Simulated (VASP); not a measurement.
Crystal: HfTeSe.

```
Hf Te Se
1.0
     6.20000    0.00000    0.00000
     0.00000    3.85000    0.00000
     0.00000    0.00000    6.67000
Hf Te Se
2 2 2
Cartesian
  0.0000 1.9250 3.3350
  0.0000 0.0000 0.0000
  4.5260 1.9250 5.5583
  1.6740 1.9250 1.1117
  1.5190 0.0000 4.4467
  4.6810 0.0000 2.2233
```

The cell was built by a generator and needn't be a form met in nature.

- Program: VASP 6.6.1
- Task: relaxation of cell and atoms
- Functional: PBE
- Potentials or basis: VASP PAW PBE potentials, release 64 (Hf_pv, Te, Se)
- Cutoff: 520 eV
- k mesh: 3 × 4 × 2
- Occupations: gaussian, width 0.15 eV
- Spin: no spin polarisation

At the start: pressure 5.2 GPa; volume 26.54 Å³/atom.

Q: How do energy, volume and symmetry change on relaxing?

A: Over 18 steps the energy falls by 71.7 meV/atom and the volume is 29.50 Å³/atom (+11.2 %); space group P2/m (No. 10, to 0.05 Å).

Step by step:
```tsv
step	energy change (eV)	largest force (eV/Å)	pressure (GPa)	volume (Å³)
1	0.0000	1.4841	5.23	159.21
2	-0.0345	1.2234	-4.88	179.96
3	-0.2295	0.6266	-0.69	169.55
4	-0.2972	0.4850	-0.48	168.95
5	-0.3615	0.3940	0.22	167.08
6	-0.3656	0.2711	0.00	167.53
7	-0.3658	0.2952	0.02	167.46
8	-0.3816	0.1862	0.53	167.45
9	-0.3853	0.1419	1.22	167.40
10	-0.3906	0.1214	1.10	168.18
11	-0.4008	0.1260	0.63	170.52
12	-0.3977	0.2223	-0.20	175.21
13	-0.4031	0.1613	0.14	172.69
14	-0.4109	0.1452	0.13	173.47
15	-0.4213	0.1683	-0.15	175.79
16	-0.4267	0.1003	0.01	175.88
17	-0.4293	0.0453	0.31	175.99
18	-0.4305	0.0514	0.12	177.02
```

Final structure:
```yaml
crystal:
  lattice:
    - [6.98089, 0.00000, -0.08274]
    - [0.00000, 3.83300, 0.00000]
    - [-0.08486, 0.00000, 6.61684]
  atoms:
    - { symbol: Hf, position: [0.00000, 0.50000, 0.50000] }
    - { symbol: Hf, position: [0.00000, 0.00000, 0.00000] }
    - { symbol: Te, position: [0.73105, 0.50000, 0.82769] }
    - { symbol: Te, position: [0.26895, 0.50000, 0.17231] }
    - { symbol: Se, position: [0.21919, 0.00000, 0.67208] }
    - { symbol: Se, position: [0.78081, 0.00000, 0.32792] }
```

Caveat: the k mesh is coarse (spacing up to 0.47 Å⁻¹), so the values aren't converged; this functional lacks dispersion, which binds the layers, so the pressure and a relaxed spacing across them are unreliable.

Time and hardware: the PBE cell relaxation behind this (6 atoms in its input) took 98 s of wall time on 2 MPI ranks of AMD EPYC 9R45 (Zen 5). Command: `mpirun -np 2 vasp_std > vasp.out`. The host was shared with other jobs, which can slow a run.
